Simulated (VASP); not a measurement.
Method: PBE GGA, VASP's PBE PAW potentials (set 64) (plane waves; VASP 6.6.1).

VASP input:

INCAR:
```
LWAVE  =  T
PREC  =  Normal
NELM  =  100   ! most electronic steps
SYSTEM  =  BaTe(110) slab
LCHARG  =  F
LDIPOL  =  T
ENCUT  =  400
EDIFF  =  1E-5   ! SCF stop (eV)
IBRION  =  2   ! conjugate gradients
SIGMA  =  0.05   ! width (eV)
ISMEAR  =  0   ! Gaussian
IDIPOL  =  3
NELMIN  =  4
GGA  =  PE   ! PBE
EDIFFG  =  -0.03
ALGO  =  Normal   ! blocked Davidson
NSW  =  50
ISIF  =  2   ! forces and stress, cell fixed
LREAL  =  F   ! projection in real space or not
LASPH  =  T
LMAXMIX  =  4   ! l cut-off of mixed one-centre charges
DIPOL  =  0.5 0.5 0.5
```

KPOINTS:
```
K-points
0
G
 4 3 1
0 0 0
```

POSCAR:
```
BaTe(110) slab
1
    5.0125986601     0.0000000000     0.0000000000
    0.0000000000     7.0888856786    -0.0000000000
   -0.0000000000    -0.0000000000    30.2282663044
Ba Te
6 6
Direct
  0.0000000000   0.0000000000   0.2927190000
  0.5000000000   0.5000000000   0.3756310000
  0.0000000000   0.0000000000   0.4585440000
  0.5000000000   0.5000000000   0.5414560000
  0.0000000000   0.0000000000   0.6243690000
  0.5000000000   0.5000000000   0.7072810000
  0.5000000000   0.0000000000   0.3756310000
  0.0000000000   0.5000000000   0.2927190000
  0.5000000000   0.0000000000   0.5414560000
  0.0000000000   0.5000000000   0.4585440000
  0.5000000000   0.0000000000   0.7072810000
  0.0000000000   0.5000000000   0.6243690000
```

POTCAR, in this order: Ba_sv Te (PBE.64 set). Program: vasp_std.

The run wrote:

File OSZICAR:
```
...
DAV:  14    -0.493804589183E+02   -0.84674E-03   -0.60237E-04   848   0.479E-02    0.423E-02
DAV:  15    -0.493818911648E+02   -0.14322E-02   -0.25235E-04   741   0.474E-02    0.470E-02
DAV:  16    -0.493831222180E+02   -0.12311E-02   -0.29828E-04   710   0.387E-02    0.185E-02
DAV:  17    -0.493832999101E+02   -0.17769E-03   -0.25287E-05   584   0.122E-02    0.952E-03
DAV:  18    -0.493834879255E+02   -0.18802E-03   -0.59477E-05   566   0.111E-02    0.619E-03
DAV:  19    -0.493835126068E+02   -0.24681E-04   -0.33465E-06   528   0.386E-03    0.481E-03
DAV:  20    -0.493836446232E+02   -0.13202E-03   -0.16634E-05   516   0.656E-03    0.344E-03
DAV:  21    -0.493836661773E+02   -0.21554E-04   -0.24022E-06   510   0.255E-03    0.315E-03
DAV:  22    -0.493837227194E+02   -0.56542E-04   -0.43865E-06   502   0.289E-03    0.726E-04
DAV:  23    -0.493837423160E+02   -0.19597E-04   -0.14947E-06   486   0.149E-03    0.945E-04
DAV:  24    -0.493837550412E+02   -0.12725E-04   -0.12197E-06   478   0.130E-03    0.479E-04
DAV:  25    -0.493837572864E+02   -0.22452E-05   -0.30470E-07   471   0.691E-04
   1 F= -.49383757E+02 E0= -.49383757E+02  d E =-.493838E+02
       N       E                     dE             d eps       ncg     rms          rms(c)
DAV:   1    -0.494336529600E+02   -0.49898E-01   -0.40841E+00   684   0.566E+00    0.600E-01
DAV:   2    -0.494434906882E+02   -0.98377E-02   -0.12629E-01   730   0.110E+00    0.218E-01
DAV:   3    -0.494437517654E+02   -0.26108E-03   -0.65532E-03  1024   0.207E-01    0.138E-01
DAV:   4    -0.494437471100E+02    0.46554E-05   -0.57871E-04   781   0.764E-02    0.583E-02
DAV:   5    -0.494438298340E+02   -0.82724E-04   -0.22664E-04   871   0.383E-02    0.303E-02
DAV:   6    -0.494438432645E+02   -0.13431E-04   -0.17388E-05   584   0.107E-02    0.266E-02
DAV:   7    -0.494438856236E+02   -0.42359E-04   -0.11130E-05   493   0.968E-03    0.707E-03
DAV:   8    -0.494439127010E+02   -0.27077E-04   -0.11554E-05   502   0.969E-03    0.104E-02
DAV:   9    -0.494439157212E+02   -0.30202E-05   -0.19006E-06   496   0.396E-03
   2 F= -.49443916E+02 E0= -.49443916E+02  d E =-.601584E-01
       N       E                     dE             d eps       ncg     rms          rms(c)
DAV:   1    -0.494421176896E+02    0.17950E-02   -0.36859E+01   684   0.171E+01    0.191E+00
DAV:   2    -0.495413737858E+02   -0.99256E-01   -0.12120E+00   729   0.340E+00    0.689E-01
DAV:   3    -0.495447147550E+02   -0.33410E-02   -0.62072E-02  1040   0.658E-01    0.448E-01
DAV:   4    -0.495454367376E+02   -0.72198E-03   -0.60073E-03   778   0.247E-01    0.191E-01
DAV:   5    -0.495466278814E+02   -0.11911E-02   -0.25482E-03   901   0.129E-01    0.875E-02
DAV:   6    -0.495468022179E+02   -0.17434E-03   -0.21258E-04   784   0.352E-02    0.790E-02
DAV:   7    -0.495471567795E+02   -0.35456E-03   -0.10932E-04   675   0.291E-02    0.271E-02
DAV:   8    -0.495474103478E+02   -0.25357E-03   -0.14718E-04   710   0.346E-02    0.259E-02
DAV:   9    -0.495474312586E+02   -0.20911E-04   -0.13167E-05   568   0.964E-03    0.244E-02
DAV:  10    -0.495474564689E+02   -0.25210E-04   -0.30308E-06   469   0.541E-03    0.119E-02
DAV:  11    -0.495476391089E+02   -0.18264E-03   -0.79569E-05   587   0.156E-02    0.281E-02
DAV:  12    -0.495476464647E+02   -0.73558E-05   -0.35334E-06   504   0.564E-03
   3 F= -.49547646E+02 E0= -.49547646E+02  d E =-.163889E+00
       N       E                     dE             d eps       ncg     rms          rms(c)
DAV:   1    -0.495425745782E+02    0.50645E-02   -0.45229E+00   684   0.596E+00    0.653E-01
DAV:   2    -0.495536910559E+02   -0.11116E-01   -0.14095E-01   762   0.116E+00    0.234E-01
DAV:   3    -0.495540245541E+02   -0.33350E-03   -0.71991E-03  1024   0.218E-01    0.147E-01
DAV:   4    -0.495540795058E+02   -0.54952E-04   -0.66747E-04   773   0.824E-02    0.584E-02
DAV:   5    -0.495541975167E+02   -0.11801E-03   -0.23614E-04   880   0.381E-02    0.328E-02
DAV:   6    -0.495542171581E+02   -0.19641E-04   -0.14550E-05   592   0.981E-03    0.282E-02
DAV:   7    -0.495542832654E+02   -0.66107E-04   -0.15798E-05   523   0.107E-02    0.627E-03
DAV:   8    -0.495543189161E+02   -0.35651E-04   -0.10513E-05   509   0.881E-03    0.841E-03
DAV:   9    -0.495543258407E+02   -0.69246E-05   -0.15620E-06   493   0.353E-03
   4 F= -.49554326E+02 E0= -.49554326E+02  d E =-.170569E+00
       N       E                     dE             d eps       ncg     rms          rms(c)
DAV:   1    -0.495543175107E+02    0.14054E-05   -0.42041E-02   702   0.575E-01    0.599E-02
DAV:   2    -0.495544249037E+02   -0.10739E-03   -0.13058E-03   764   0.112E-01    0.232E-02
DAV:   3    -0.495544313745E+02   -0.64708E-05   -0.66302E-05   856   0.210E-02    0.144E-02
DAV:   4    -0.495544393183E+02   -0.79438E-05   -0.67438E-06   475   0.882E-03
   5 F= -.49554439E+02 E0= -.49554439E+02  d E =-.170682E+00
       N       E                     dE             d eps       ncg     rms          rms(c)
DAV:   1    -0.495575508712E+02   -0.31195E-02   -0.62325E-01   684   0.201E+00    0.237E-01
DAV:   2    -0.495588447478E+02   -0.12939E-02   -0.19525E-02   779   0.397E-01    0.107E-01
DAV:   3    -0.495589003051E+02   -0.55557E-04   -0.11823E-03  1064   0.789E-02    0.649E-02
DAV:   4    -0.495588828320E+02    0.17473E-04   -0.46048E-05   656   0.213E-02    0.408E-02
DAV:   5    -0.495588858486E+02   -0.30167E-05   -0.62450E-05   776   0.232E-02
   6 F= -.49558886E+02 E0= -.49558886E+02  d E =-.444653E-02
       N       E                     dE             d eps       ncg     rms          rms(c)
DAV:   1    -0.495585232167E+02    0.35962E-03   -0.12435E+00   684   0.284E+00    0.342E-01
DAV:   2    -0.495611239410E+02   -0.26007E-02   -0.39200E-02   779   0.562E-01    0.152E-01
DAV:   3    -0.495612380341E+02   -0.11409E-03   -0.23953E-03  1064   0.113E-01    0.925E-02
DAV:   4    -0.495612022389E+02    0.35795E-04   -0.94634E-05   768   0.302E-02    0.582E-02
DAV:   5    -0.495612047382E+02   -0.24993E-05   -0.12489E-04   831   0.335E-02    0.241E-02
DAV:   6    -0.495612133883E+02   -0.86501E-05   -0.43082E-05   621   0.154E-02
   7 F= -.49561213E+02 E0= -.49561213E+02  d E =-.677407E-02
       N       E                     dE             d eps       ncg     rms          rms(c)
DAV:   1    -0.495623091148E+02   -0.11044E-02   -0.33073E-01   684   0.170E+00    0.188E-01
DAV:   2    -0.495632575088E+02   -0.94839E-03   -0.11353E-02   745   0.337E-01    0.826E-02
DAV:   3    -0.495632968953E+02   -0.39387E-04   -0.52001E-04  1047   0.579E-02    0.527E-02
DAV:   4    -0.495632904769E+02    0.64184E-05   -0.26884E-05   631   0.176E-02
   8 F= -.49563290E+02 E0= -.49563290E+02  d E =-.207709E-02
       N       E                     dE             d eps       ncg     rms          rms(c)
DAV:   1    -0.495584742193E+02    0.48227E-02   -0.29703E+00   684   0.510E+00    0.559E-01
DAV:   2    -0.495670872293E+02   -0.86130E-02   -0.10210E-01   753   0.101E+00    0.247E-01
DAV:   3    -0.495674765140E+02   -0.38928E-03   -0.45729E-03  1054   0.173E-01    0.159E-01
DAV:   4    -0.495674718194E+02    0.46946E-05   -0.24858E-04   707   0.524E-02    0.812E-02
DAV:   5    -0.495675204106E+02   -0.48591E-04   -0.13874E-04   725   0.341E-02    0.186E-02
DAV:   6    -0.495675712679E+02   -0.50857E-04   -0.31096E-05   623   0.149E-02    0.119E-02
DAV:   7    -0.495675969088E+02   -0.25641E-04   -0.45870E-06   493   0.652E-03    0.586E-03
DAV:   8    -0.495676557110E+02   -0.58802E-04   -0.12901E-05   500   0.734E-03    0.229E-03
DAV:   9    -0.495676896013E+02   -0.33890E-04   -0.53743E-06   492   0.431E-03    0.275E-03
DAV:  10    -0.495677247342E+02   -0.35133E-04   -0.65536E-06   501   0.355E-03    0.109E-03
DAV:  11    -0.495677398431E+02   -0.15109E-04   -0.25206E-06   476   0.246E-03    0.123E-03
DAV:  12    -0.495677443602E+02   -0.45171E-05   -0.78590E-07   484   0.141E-03
   9 F= -.49567744E+02 E0= -.49567744E+02  d E =-.653097E-02
```

**OUTCAR**
```
------------------------ aborting loop because EDIFF is reached ----------------------------------------
  FORCE on cell =-STRESS in cart. coord.  units (eV):
  Direction    XX          YY          ZZ          XY          YZ          ZX
  --------------------------------------------------------------------------------------
  Total        1.8999421     -4.9515678     -0.3560293      0.0000000      0.0000000      0.0000000
  in kB        2.8339802     -7.3858276     -0.5310583      0.0000000      0.0000000      0.0000000
  external PRESSURE =      -1.6943019 kB  Pullay stress =       0.0000000 kB
  volume of cell :     1074.12
      direct lattice vectors                 reciprocal lattice vectors
     5.012598660  0.000000000  0.000000000     0.199497320  0.000000000  0.000000000
     0.000000000  7.088885679  0.000000000     0.000000000  0.141065895  0.000000000
     0.000000000  0.000000000 30.228266304     0.000000000  0.000000000  0.033081619
 POSITION                                       TOTAL-FORCE (eV/Angst)
 -----------------------------------------------------------------------------------
      0.00000      0.00000      9.02357         0.000000      0.000000      0.017449
      2.50630      3.54444     11.22971         0.000000      0.000000      0.016314
      0.00000      0.00000     13.90875         0.000000      0.000000      0.029970
      2.50630      3.54444     16.31952         0.000000      0.000000     -0.029970
      0.00000      0.00000     18.99856         0.000000      0.000000     -0.016314
      2.50630      3.54444     21.20469         0.000000      0.000000     -0.017449
      2.50630      0.00000     11.30667         0.000000      0.000000      0.016914
      0.00000      3.54444      8.85832         0.000000      0.000000     -0.015602
      2.50630      0.00000     16.35235         0.000000      0.000000      0.016423
      0.00000      3.54444     13.87592         0.000000      0.000000     -0.016423
      2.50630      0.00000     21.36995         0.000000      0.000000      0.015602
      0.00000      3.54444     18.92159         0.000000      0.000000     -0.016914
 -----------------------------------------------------------------------------------
    total drift:                                0.000000      0.000000     -0.000000
  FREE ENERGIE OF THE ION-ELECTRON SYSTEM (eV)
  ---------------------------------------------------
  free  energy   TOTEN  =       -49.5677443602 eV

  energy  without entropy=      -49.5677443602  energy(sigma->0) =      -49.56774436

 reached required accuracy - stopping structural energy minimisation
```
(Selected blocks of OUTCAR.)

**CONTCAR**
```
BaTe(110) slab
   1.00000000000000
     5.0125986601000001    0.0000000000000000    0.0000000000000000
     0.0000000000000000    7.0888856785999996    0.0000000000000000
     0.0000000000000000    0.0000000000000000   30.2282663044000017
  Ba              Te
     6     6
Direct
     0.0000000000000000    0.0000000000000000    0.2985144388792591
     0.5000000000000000    0.5000000000000000    0.3714970127612437
     0.0000000000000000    0.0000000000000000    0.4601239448863826
     0.5000000000000000    0.5000000000000000    0.5398760551136175
     0.0000000000000000    0.0000000000000000    0.6285029872387562
     0.5000000000000000    0.5000000000000000    0.7014855611207410
     0.5000000000000000    0.0000000000000000    0.3740430481222428
     0.0000000000000000    0.5000000000000000    0.2930474822014215
     0.5000000000000000    0.0000000000000000    0.5409622203402508
     0.0000000000000000    0.5000000000000000    0.4590377796597491
     0.5000000000000000    0.0000000000000000    0.7069525177985785
     0.0000000000000000    0.5000000000000000    0.6259569518777572
```

The cell is a thin slab with vacuum, built from BaTe (rock salt): (110) face.
